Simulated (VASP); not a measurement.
Write the native input for VASP 6.6.1 that does the following.

```yaml
Task: relaxation of cell and atoms
Functional: PBEsol
Potentials_or_basis: VASP PAW PBE potentials, release 64 (Be, B)
Cutoff: 600 eV
k_mesh: 17 × 17 × 15
Occupations: fermi-dirac, width 0.1 eV
Spin: no spin polarisation
Dipole_correction: no
Further_INCAR_settings: ALGO = Normal; EDIFF = 1e-06; IBRION = 2; EDIFFG = -0.01; NSW = 80; ISIF = 3
```

The structure of BeB2 lies in POSCAR:

```
BeB2
1.0
    2.9216413678      0.0000000000      0.0000000000
   -1.4608206839      2.5302156452      0.0000000000
    0.0000000000      0.0000000000      2.8525929122
Be B
1 2
Direct
    0.0000000000      0.0000000000      0.0000000000
    0.3333333333      0.6666666667      0.5000000000
    0.6666666667      0.3333333333      0.5000000000
```

One way to write it, as run:

INCAR

```
SYSTEM = BeB2
  ALGO = Normal
  EDIFF = 1E-6
  EDIFFG = -0.01
  ENCUT = 600
  GGA = PS
  IBRION = 2
  ISIF = 3
  ISMEAR = -1
  LASPH = .True.
  LCHARG = .False.
  LREAL = .False.
  LWAVE = .False.
  NELM = 80
  NSW = 80
  PREC = Accurate
  SIGMA = 0.1
```

KPOINTS

```
k-points
0
Gamma
  17 17 15
  0 0 0
```

Potentials or basis: VASP PAW PBE potentials, release 64 (Be, B).

Launch:

```console
$ cat potpaw_PBE.64/Be/POTCAR potpaw_PBE.64/B/POTCAR > POTCAR
$ mpirun -np 1 vasp_std > vasp.out
```

Results of the run:

| Item | Value |
| --- | --- |
| Relaxed volume | 7.04 Å³/atom |
| Relaxed cell | a = 2.924 Å, b = 2.924 Å, c = 2.854 Å, α = 90.00°, β = 90.00°, γ = 120.00° |
| Space group after relaxing (to 0.1 Å) | P6/mmm (No. 191) |
| Energy gained by relaxing | 0.0 meV/atom |
| Ionic steps | 3 |
| Pressure after relaxing | 0.0 GPa |
| Band gap on the k mesh | zero (bands 4 and 5 overlap by 7.14 eV) |

Caveat: the PAW data sets were made with another functional, which shifts forces and pressure a little.

It took 32 s on 1 thread of Oxide Virtual Turin-like Processor (shared host), peak memory 0.15 GiB.
